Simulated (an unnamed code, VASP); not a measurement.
# GaN in two plane-wave programs, part 2 of 2

Aim: how closely do two programs agree when they are given the same cell, functional and k mesh? The cell is taken from a series of runs on this material, whose earlier steps may have relaxed, scaled, displaced or heated it; both programs get it as it stands.

VASP 6.6.1 and the unnamed code.

So far. Step 2 (unnamed code: single point, HSE06): The run ends at a pressure of -10.47 GPa.

## (3) VASP: single point, HSE06

Level of this step: HSE06; plane waves and PAW (Ga_d, N) (VASP).

The same cell, functional, mesh and smearing now go to VASP, with its own data sets.

Lines of VASP's logs that name or quote its potential files are left out.

The run reads the wave functions of an earlier VASP run, which isn't shown here.

Input file INCAR:

```
SYSTEM = GaN
PREC = Accurate
ENCUT = 520
EDIFF = 1E-06
NELM = 100
ISMEAR = -1
SIGMA = 0.02
LREAL = .FALSE.
ALGO = Normal
LHFCALC = .TRUE.
AEXX = 0.25
GGA = PE
HFSCREEN = 0.208
LASPH = .TRUE.
NBANDS = 15
PRECFOCK = Fast
LORBIT = 11
LWAVE = .FALSE.
LCHARG = .FALSE.
KPAR = 8
ISIF = 2
```

Input file POSCAR:

```
GaN
1.0
    0.0000000000      2.1378238657      2.1378238657
    2.1378238657      0.0000000000      2.1378238657
    2.1378238657      2.1378238657      0.0000000000
Ga N
1 1
Direct
    0.0000000000      0.0000000000      0.0000000000
    0.5000000000      0.5000000000      0.5000000000
```

Input file KPOINTS:

```
Automatic mesh
0
Gamma
8 8 8
0 0 0
```

Potentials, in the order of the species: Ga_d and N (PBE family, release 64).

The run is started by

```sh
> mpirun -np 8 vasp_std
```

Numbers of over 12 decimals in the logs are rounded to 6 here.

The log of the run:

```text
[banner, memory and clock lines left out]
running    8 mpi-ranks, on    1 nodes
 distrk:  each k-point on    1 cores,    8 groups
 distr:  one band on    1 cores,    1 groups

 POSCAR found type information on POSCAR GaN
 POSCAR found :  2 types and       2 ions
|                                                                             |
|           W    W    AA    RRRRR   N    N  II  N    N   GGGG   !!!           |
|           W    W   A  A   R    R  NN   N  II  NN   N  G    G  !!!           |
|           W    W  A    A  R    R  N N  N  II  N N  N  G       !!!           |
|           W WW W  AAAAAA  RRRRR   N  N N  II  N  N N  G  GGG   !            |
|           WW  WW  A    A  R   R   N   NN  II  N   NN  G    G                |
|           W    W  A    A  R    R  N    N  II  N    N   GGGG   !!!           |
|                                                                             |
|     For optimal performance we recommend to set                             |
|       NCORE = 2 up to number-of-cores-per-socket                            |
|     NCORE specifies how many cores store one orbital (NPAR=cpu/NCORE).      |
|     This setting can greatly improve the performance of VASP for DFT.       |
|     The default, NCORE=1 might be grossly inefficient on modern             |
|     multi-core architectures or massively parallel machines. Do your        |
|     Unfortunately you need to use the default for GW and RPA                |
|     calculations (for HF NCORE is supported but not extensively tested      |
|     yet).                                                                   |
|                                                                             |

 LDA part: xc-table for (Slater+PW92), standard interpolation
 found WAVECAR, reading the header
 POSCAR, INCAR and KPOINTS ok, starting setup
 FFT: planning ... GRIDC
 FFT: planning ... GRID_SOFT
 FFT: planning ... GRID
 reading WAVECAR
 the WAVECAR file was read successfully
 initial charge from wavefunction
 entering main loop
       N       E                     dE             d eps       ncg     rms          rms(c)
DAV:   1    -0.137652778960E+02   -0.13765E+02   -0.58224E-01  1166   0.232E+01    0.623E-01
DAV:   2    -0.137655049681E+02   -0.22707E-03   -0.35632E-02  1128   0.438E+00    0.399E-01
DAV:   3    -0.137633224107E+02    0.21826E-02   -0.40774E-03  1206   0.156E+00    0.220E-01
DAV:   4    -0.137628766177E+02    0.44579E-03   -0.72936E-04  1251   0.425E-01    0.119E-01
DAV:   5    -0.137627426311E+02    0.13399E-03   -0.63078E-05  1115   0.124E-01    0.682E-02
DAV:   6    -0.137626928324E+02    0.49799E-04   -0.14965E-05   975   0.449E-02    0.388E-02
DAV:   7    -0.137626751488E+02    0.17684E-04   -0.48077E-06  1025   0.247E-02    0.224E-02
DAV:   8    -0.137626687585E+02    0.63902E-05   -0.13328E-06   791   0.171E-02    0.132E-02
DAV:   9    -0.137626665615E+02    0.21970E-05   -0.73804E-07   555   0.119E-02    0.798E-03
DAV:  10    -0.137626656935E+02    0.86799E-06   -0.39445E-07   498   0.732E-03
   1 F= -.13762666E+02 E0= -.13762666E+02  d E =-.235087E-10
```

OUTCAR, selected parts (step 3):

```text
ion  position               nearest neighbor table
   1  0.000  0.000  0.000-   2 2.14   2 2.14   2 2.14   2 2.14   2 2.14   2 2.14
   2  0.500  0.500  0.500-   1 2.14   1 2.14   1 2.14   1 2.14   1 2.14   1 2.14

  LATTYP: Found a face centered cubic cell.
 ALAT       =     4.2756477314

 Subroutine GETGRP returns: Found 48 space group operations
 (whereof 48 operations were pure point group operations)

The static configuration has the point symmetry O_h .

 Found     29 irreducible k-points:

   k-points           NKPTS =     29   k-points in BZ     NKDIM =    512   number of bands    NBANDS=     15

   dimension x,y,z NGX =    24 NGY =   24 NGZ =   24
   dimension x,y,z NGXF=    48 NGYF=   48 NGZF=   48

   ENCUT  =  520.0 eV  38.22 Ry    6.18 a.u.   5.62  5.62  5.62*2*pi/ulx,y,z

   NELECT =      18.0000    total number of electrons

 k-points in reciprocal lattice and weights: Automatic mesh
   0.00000000  0.00000000  0.00000000       0.002
   0.12500000  0.00000000  0.00000000       0.016
   0.25000000  0.00000000  0.00000000       0.016
   0.37500000  0.00000000  0.00000000       0.016
   0.50000000  0.00000000  0.00000000       0.008
   0.12500000  0.12500000  0.00000000       0.012
   0.25000000  0.12500000  0.00000000       0.047
   0.37500000  0.12500000  0.00000000       0.047
   0.50000000  0.12500000  0.00000000       0.047
[...]
-0.37500000  0.50000000  0.12500000       0.023
  -0.25000000  0.50000000  0.25000000       0.012

  exchange ACFDT corr.  =         0.00000000  see jH, gK, PRB 81, 115126

 average (electrostatic) potential at core
       1 -55.2309       2 -55.0026

 E-fermi :   7.1334

 k-point     1 :       0.0000    0.0000    0.0000
  band No.  band energies     occupation
    ...
      5      -9.5381      2.00000
      6      -9.5381      2.00000
      7       6.2541      2.00000
      8       6.2541      2.00000
      9       6.2541      2.00000
     10       9.8251      0.00000
     11      22.6396      0.00000
     12      22.6396      0.00000
     13      22.6396      0.00000
     14      24.1069      0.00000
    ...

 k-point     2 :       0.1250    0.0000    0.0000
  band No.  band energies     occupation
    ...
      5      -9.5354      2.00000
      6      -9.5354      2.00000
      7       4.4968      2.00000
      8       6.2775      2.00000
      9       6.2775      2.00000
     10      11.2156      0.00000
     11      19.7202      0.00000
     12      21.5957      0.00000
     13      21.5958      0.00000
     14      23.8320      0.00000
    ...

 k-point     3 :       0.2500    0.0000    0.0000
  band No.  band energies     occupation
    ...
      5      -9.4749      2.00000
      6      -9.4749      2.00000
      7       1.6779      2.00000
      8       6.3546      2.00000
      9       6.3546      2.00000
     10      12.6459      0.00000
     11      17.7865      0.00000
     12      19.3627      0.00000
     13      19.3627      0.00000
     14      23.5413      0.00000
    ...

  Total       -1.1750364     -1.1750364     -1.1750364      0.0000000      0.0000000      0.0000000
  in kB      -96.3421078    -96.3421078    -96.3421078      0.0000000      0.0000000      0.0000000
  external PRESSURE =     -96.3421078 kB  Pullay stress =       0.0000000 kB

  energy-cutoff  :      520.00
  volume of cell :       19.54
      direct lattice vectors                 reciprocal lattice vectors
     0.000000000  2.137823866  2.137823866    -0.233882692  0.233882692  0.233882692
     2.137823866  0.000000000  2.137823866     0.233882692 -0.233882692  0.233882692
     2.137823866  2.137823866  0.000000000     0.233882692  0.233882692 -0.233882692

 POSITION                                       TOTAL-FORCE (eV/Angst)
 -----------------------------------------------------------------------------------
      0.00000      0.00000      0.00000         0.000000      0.000000     -0.000000
      2.13782      2.13782      2.13782        -0.000000     -0.000000      0.000000
 -----------------------------------------------------------------------------------
    total drift:                               -0.000009     -0.000014     -0.000013

  FREE ENERGIE OF THE ION-ELECTRON SYSTEM (eV)
  ---------------------------------------------------
  free  energy   TOTEN  =       -13.7626656935 eV

  energy  without entropy=      -13.7626656935  energy(sigma->0) =      -13.76266569

 total charge
# of ion       s       p       d       tot
------------------------------------------
    1        0.660   0.692  10.191  11.542
    2        1.239   2.487   0.000   3.725
--------------------------------------------------
tot          1.898   3.178  10.191  15.267

[... 3 further parts left out ...]
```

The run ends at a pressure of -9.63 GPa.

## (4) Comparison

Known differences besides the potentials themselves: exact exchange at q = 0 is treated differently, which shows on coarse meshes; VASP keeps PBE cores, the unnamed code makes them for the functional; the cutoff is 600 eV in the unnamed code and 520 eV in VASP; VASP takes a coarser grid for exact exchange (PRECFOCK = Fast). Total energies have different zeros and are not compared.

The two programs side by side:

| quantity | unnamed code | VASP | difference |
| --- | --- | --- | --- |
| pressure (GPa) | -10.47 | -9.63 | -0.84 |
| gap on the k mesh (eV) | 1.633 | 1.619 | +0.014 |

A gap on the mesh is an upper bound, since the band edges may lie between its points.

## (5) Outcome

| Property | Result |
| --- | --- |
| difference in gap on the k mesh (single point, HSE06) | 0.014 eV |
| difference in pressure (single point, HSE06) | -0.84 GPa |

What this shows: The difference in pressure is -0.84 GPa (single point, HSE06), within the 1 GPa picked in this series as the mark of a large difference. How closely two codes agree says nothing of how well the functional describes the real material.

[Lines on the potential files, build, host, timing and source positions are cut from VASP's logs without a mark.]

[Logs are printed without paths, hosts, clocks, repeated set-up lines and the standing remarks that a program may print on its own settings, such as how far it seeks lower states.]

[Hosts, paths, dates, database ids (printed as entryN), source tags and the programs' standing remarks are cut or masked in the printed files.]

[VASP runs that did not converge can be left out without a line of their own.]
